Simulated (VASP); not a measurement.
Write the native input for VASP 6.6.1 that does the following.

- Task: single point
- Functional: PBE
- Dispersion: D3(BJ)
- Potentials or basis: VASP PAW PBE potentials, release 64 (Re, Se)
- Cutoff: 520 eV
- k mesh: 15 × 15 × 1
- Occupations: gaussian, width 0.1 eV
- Spin: collinear spin, typed start
- Starting moments: [0.12, 0.0, 0.0] μB
- Dipole correction: yes
- Further INCAR settings: ALGO = Normal; EDIFF = 1e-06; NBANDS = 20

The structure of ReSe2 lies in POSCAR:

```
ReSe2
1.0
    3.1637243180      0.0000000000      0.0000000000
   -1.5818621590      2.7398656300      0.0000000000
    0.0000000000      0.0000000000     32.0000000000
Re Se
1 2
Direct
    0.0000000000      0.0000000000      0.5000000000
    0.3333333333      0.6666666667      0.5554115916
    0.6666666667      0.3333333333      0.4445884084
```

The cell was built by a generator and needn't be a form met in nature.

One way to write it, as run:

INCAR

```
PREC = Accurate
ENCUT = 520
EDIFF = 1E-6
ISMEAR = 0
SIGMA = 0.1
LREAL = F
LASPH = T
NELM = 150
ALGO = Normal
ISIF = 2
LWAVE = F
LCHARG = F
ISPIN = 2
MAGMOM = 0.12 0 0
LORBIT = 11
LMAXMIX = 4
LDIPOL = T
IDIPOL = 3
DIPOL = 0.5 0.5 0.500
GGA = PE
IVDW = 12
NBANDS = 20
```

KPOINTS

```
regular mesh
0
Gamma
  15 15 1
```

Potentials or basis: VASP PAW PBE potentials, release 64 (Re, Se).

Run with:

```console
$ cat potpaw_PBE.64/Re/POTCAR potpaw_PBE.64/Se/POTCAR > POTCAR
$ mpirun -np 1 vasp_std > vasp.out
```

It gave:

- Largest force: 0.119 eV/Å
- Band gap on the k mesh: none (metal or under the smearing width)
- Net moment: 0.00 μB per cell
- Valence electrons inside the program's atomic spheres: Re 5.84; Se 3.84
- Dispersion energy per atom: -0.342 eV

It took 6.2 min on 1 thread of Intel(R) Xeon(R) Platinum 8488C (Sapphire Rapids), with other jobs on the host, peak memory 0.62 GiB.
